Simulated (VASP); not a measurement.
Output of a VASP run:

### OSZICAR
```
...
DAV:   5    -0.494081232977E+01   -0.10733E-03   -0.10733E-03  1741   0.275E-01    0.108E+01
DAV:   6    -0.462867528952E+01    0.31214E+00   -0.64030E-01  1850   0.132E+01    0.791E+00
DAV:   7    -0.461197343189E+01    0.16702E-01   -0.17970E-01  1536   0.372E+00    0.294E+00
DAV:   8    -0.460903930596E+01    0.29341E-02   -0.27722E-02  1536   0.253E+00    0.267E-01
DAV:   9    -0.460870021935E+01    0.33909E-03   -0.25452E-03  1656   0.844E-01    0.917E-02
DAV:  10    -0.460869200302E+01    0.82163E-05   -0.14779E-04  1546   0.145E-01    0.290E-02
DAV:  11    -0.460870043991E+01   -0.84369E-05   -0.62094E-05  1566   0.115E-01    0.216E-02
DAV:  12    -0.460869586736E+01    0.45725E-05   -0.20479E-05  1591   0.764E-02    0.438E-03
DAV:  13    -0.460869599351E+01   -0.12615E-06   -0.19304E-06  1311   0.103E-02
   1 F= 0.17079389E+01 E0= 0.17078829E+01  d E =0.170794E+01
       N       E                     dE             d eps       ncg     rms          rms(c)
DAV:   1    -0.131121316090E+02   -0.85034E+01   -0.17585E+02  1646   0.176E+02    0.278E+01
DAV:   2    -0.347820431038E+01    0.96339E+01   -0.30398E+01  1536   0.812E+01    0.556E+00
DAV:   3    -0.296574804166E+01    0.51246E+00   -0.15616E+00  1576   0.114E+01    0.353E+00
DAV:   4    -0.286895926689E+01    0.96789E-01   -0.18140E-01  1536   0.258E+00    0.193E+00
DAV:   5    -0.286421771162E+01    0.47416E-02   -0.11348E-02  1701   0.135E+00    0.905E-01
DAV:   6    -0.286484920411E+01   -0.63149E-03   -0.51716E-03  1646   0.707E-01    0.136E-01
DAV:   7    -0.286494012615E+01   -0.90922E-04   -0.40419E-04  1751   0.250E-01    0.881E-02
DAV:   8    -0.286494608916E+01   -0.59630E-05   -0.36415E-05  1579   0.466E-02    0.211E-02
DAV:   9    -0.286494565495E+01    0.43421E-06   -0.70970E-06  1552   0.349E-02
   2 F= 0.21068158E+01 E0= 0.21068145E+01  d E =0.398877E+00
       N       E                     dE             d eps       ncg     rms          rms(c)
DAV:   1    -0.786361588064E+01   -0.49987E+01   -0.75750E+01  1486   0.123E+02    0.212E+01
DAV:   2    -0.475961563906E+01    0.31040E+01   -0.70755E+00  1516   0.441E+01    0.104E+01
DAV:   3    -0.437423397123E+01    0.38538E+00   -0.67605E-01  1601   0.104E+01    0.938E+00
DAV:   4    -0.426029778072E+01    0.11394E+00   -0.14983E-01  1501   0.336E+00    0.240E+00
DAV:   5    -0.425437286294E+01    0.59249E-02   -0.96704E-03  1611   0.127E+00    0.609E-01
DAV:   6    -0.425415548632E+01    0.21738E-03   -0.26487E-03  1566   0.594E-01    0.165E-01
DAV:   7    -0.425424687320E+01   -0.91387E-04   -0.38821E-04  1721   0.211E-01    0.111E-01
DAV:   8    -0.425425270544E+01   -0.58322E-05   -0.20658E-05  1566   0.573E-02    0.185E-02
DAV:   9    -0.425425305755E+01   -0.35210E-06   -0.56187E-06  1666   0.334E-02
   3 F= 0.15681705E+01 E0= 0.15681143E+01  d E =-.139768E+00
       N       E                     dE             d eps       ncg     rms          rms(c)
DAV:   1    -0.423743263609E+01    0.16820E-01   -0.32639E-02  1536   0.250E+00    0.284E-01
DAV:   2    -0.423594957888E+01    0.14831E-02   -0.34249E-03  1561   0.103E+00    0.130E-01
DAV:   3    -0.423579780068E+01    0.15178E-03   -0.43529E-04  1581   0.246E-01    0.120E-01
DAV:   4    -0.423578369969E+01    0.14101E-04   -0.55069E-05  1571   0.844E-02    0.904E-03
DAV:   5    -0.423578157778E+01    0.21219E-05   -0.15596E-05  1586   0.700E-02    0.999E-03
DAV:   6    -0.423578180066E+01   -0.22288E-06   -0.21015E-06   786   0.189E-02
   4 F= 0.15678562E+01 E0= 0.15678004E+01  d E =-.140083E+00
```

OUTCAR:
```
------------------------ aborting loop because EDIFF is reached ----------------------------------------
  FORCE on cell =-STRESS in cart. coord.  units (eV):
  Direction    XX          YY          ZZ          XY          YZ          ZX
  --------------------------------------------------------------------------------------
  Total        5.7731900      5.7731900      5.7731900      0.0000000      0.0000000      0.0000000
  in kB      198.9507270    198.9507270    198.9507270      0.0000000      0.0000000      0.0000000
  external PRESSURE =      -1.0492730 kB  Pullay stress =     200.0000000 kB
  volume of cell :       46.49
      direct lattice vectors                 reciprocal lattice vectors
    -0.000000000  2.853975912  2.853975912    -0.175194191  0.175194191  0.175194191
     2.853975912 -0.000000000  2.853975912     0.175194191 -0.175194191  0.175194191
     2.853975912  2.853975912  0.000000000     0.175194191  0.175194191 -0.175194191
  FREE ENERGIE OF THE ION-ELECTRON SYSTEM (eV)
  ---------------------------------------------------
  free  energy   TOTEN  =        -4.2357818007 eV

  energy  without entropy=       -4.2359494427  energy(sigma->0) =       -4.23583768
  enthalpy is  TOTEN    =         1.5678562397 eV   P V=        5.8036380403

 reached required accuracy - stopping structural energy minimisation
```
(Selected blocks of OUTCAR.)

### POSCAR
```
HgSe
1
    0.0000000000     2.9357030370     2.9357030370
    2.9357030370     0.0000000000     2.9357030370
    2.9357030370     2.9357030370     0.0000000000
Hg Se
1 1
Direct
  0.0000000000   0.0000000000   0.0000000000
  0.2500000000   0.2500000000   0.2500000000
```

Reconstruct the remaining input files.

One answer among several that fit: the input of the run itself, PBEsol GGA, plane waves, VASP's PBE PAW potentials (set 64).

### INCAR
```
SYSTEM = HgSe
PREC = Accurate; ENCUT = 500; LREAL = .FALSE.
LASPH = .TRUE.
EDIFF = 1E-6; NELM = 100; ALGO = Normal
LMAXMIX = 6
ISMEAR = 1; SIGMA = 0.1
GGA = PS
IBRION = 2; NSW = 40; ISIF = 3
EDIFFG = -0.02; PSTRESS = 200
LWAVE = .FALSE.; LCHARG = .FALSE.
```

### KPOINTS
```
Automatic mesh
0
Gamma
11 11 11
0 0 0
```

POTCAR, in this order: Hg Se (PBE.64 set). Program: vasp_std.

Energy and stress use the plane-wave basis of the starting cell.

The structure was generated: HgSe was put into the zinc blende type (F-43m), which need not be its known phase. This run relaxes it under an external pressure of 20 GPa. Symmetry was kept, so distortions that lower it aren't found.
